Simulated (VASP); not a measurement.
Method: LDA (Ceperley-Alder, Perdew-Zunger), VASP's LDA PAW potentials (set 64) (plane waves; VASP).

VASP ran on this input.

INCAR:
```
ALGO  =  Normal
EDIFF  =  1E-7
ENCUT  =  400
ICHARG  =  11
ISMEAR  =  0
ISPIN  =  2
LASPH  =  .TRUE.
LCHARG  =  .FALSE.
LMAXMIX  =  4
LORBIT  =  11
LREAL  =  .FALSE.
LWAVE  =  .FALSE.
NELM  =  100
PREC  =  Accurate
SIGMA  =  0.05
SYSTEM  =  VBr2
```

File POSCAR:
```
VBr2
1
    3.7042904256     0.0000000000    -0.0000000000
   -1.8521452128     3.2080095274     0.0000000000
    0.0000000000    -0.0000000000     5.8163201929
V Br
1 2
Direct
  0.0000000000   0.0000000000   0.0000000000
  0.3333330000   0.6666670000   0.2422023939
  0.6666670000   0.3333330000   0.7577976061
```

KPOINTS:
```
k-points along high-symmetry lines
10
Line-mode
Reciprocal
  0.000000   0.000000   0.000000 ! GAMMA
  0.500000   0.000000   0.000000 ! M

  0.500000   0.000000   0.000000 ! M
  0.333333   0.333333   0.000000 ! K

  0.333333   0.333333   0.000000 ! K
  0.000000   0.000000   0.000000 ! GAMMA

  0.000000   0.000000   0.000000 ! GAMMA
  0.000000   0.000000   0.500000 ! A

  0.000000   0.000000   0.500000 ! A
  0.500000   0.000000   0.500000 ! L

  0.500000   0.000000   0.500000 ! L
  0.333333   0.333333   0.500000 ! H

  0.333333   0.333333   0.500000 ! H
  0.000000   0.000000   0.500000 ! A

  0.500000   0.000000   0.500000 ! L
  0.500000   0.000000   0.000000 ! M

  0.333333   0.333333   0.500000 ! H
  0.333333   0.333333   0.000000 ! K
```

POTCAR, in this order: V_sv Br (LDA.64 set). Program: vasp_std. Read from the step before: CHGCAR. The INCAR's line for the spin-polarised start is left out here.

Output of the run:

### OSZICAR
```
       N       E                     dE             d eps       ncg     rms          rms(c)
DAV:   1     0.188480850062E+03    0.18848E+03   -0.11793E+04  7216   0.116E+03
DAV:   2    -0.322554567995E+01   -0.19171E+03   -0.18684E+03  7322   0.325E+02
DAV:   3    -0.156017385726E+02   -0.12376E+02   -0.12140E+02  7290   0.774E+01
DAV:   4    -0.158114337206E+02   -0.20970E+00   -0.20937E+00  7700   0.101E+01
DAV:   5    -0.158142258220E+02   -0.27921E-02   -0.27913E-02  7720   0.112E+00
DAV:   6    -0.158142715134E+02   -0.45691E-04   -0.45689E-04  7944   0.127E-01
DAV:   7    -0.158142726974E+02   -0.11840E-05   -0.11840E-05  7942   0.170E-02
DAV:   8    -0.158142727360E+02   -0.38619E-07   -0.38634E-07  6572   0.244E-03
   1 F= -.15814273E+02 E0= -.15814273E+02  d E =-.203680E-11  mag=     3.0000
```

### OUTCAR
```



 magnetization (x)

# of ion       s       p       d       tot
------------------------------------------
    1        0.031   0.015   2.561   2.607
    2       -0.000  -0.032   0.020  -0.013
    3       -0.000  -0.032   0.020  -0.013
--------------------------------------------------
tot          0.030  -0.048   2.601   2.582
```
(Selected blocks of OUTCAR.)

**OUTCAR**
```
 val. band max:        5.0797424266   @ k =   0.1481   0.1481   0.5000

 cond. band min:       5.5469535036   @ k =   0.5000   0.0000   0.0000



 spin component 1

 k-point     1 :       0.0000    0.0000    0.0000
  band No.  band energies     occupation
      1     -59.1072      1.00000
      2     -33.4579      1.00000
      3     -33.4168      1.00000
      4     -33.4168      1.00000
      5     -12.3450      1.00000
      6     -11.3015      1.00000
      7      -1.9989      1.00000
      8       0.2450      1.00000
      9       0.2450      1.00000
     10       1.9953      1.00000
     11       1.9953      1.00000
     12       2.3538      1.00000
     13       4.2424      1.00000
     14       4.2424      1.00000
     15       4.5879      1.00000
     16       6.3483      0.00000
     17       6.3483      0.00000
     18       7.4858      0.00000

 k-point     2 :       0.0556    0.0000    0.0000
  band No.  band energies     occupation
      1     -59.1071      1.00000
      2     -33.4576      1.00000
      3     -33.4177      1.00000
      4     -33.4170      1.00000
      5     -12.3242      1.00000
      6     -11.2980      1.00000
      7      -1.9651      1.00000
      8       0.1863      1.00000
      9       0.2484      1.00000
     10       1.7988      1.00000
     11       1.9364      1.00000
     12       2.3403      1.00000
     13       4.2615      1.00000
     14       4.2912      1.00000
     15       4.6133      1.00000
     16       6.2817      0.00000
     17       6.3393      0.00000
     18       7.6508      0.00000

 k-point     3 :       0.1111    0.0000    0.0000
  band No.  band energies     occupation
      1     -59.1070      1.00000
      2     -33.4571      1.00000
      3     -33.4208      1.00000
      4     -33.4177      1.00000
      5     -12.2634      1.00000
      6     -11.2883      1.00000
      7      -1.8654      1.00000
      8       0.0282      1.00000
...
```

The density is held fixed in this step, so its total energy and stress have no physical meaning. The run has a spin-polarised start. Other spin orders were not tried in this run.

The structure comes from a computed database's VBr2 entry (P-3m1); how it stands against other phases isn't given here. It was relaxed first, which changed the volume by -15 %.
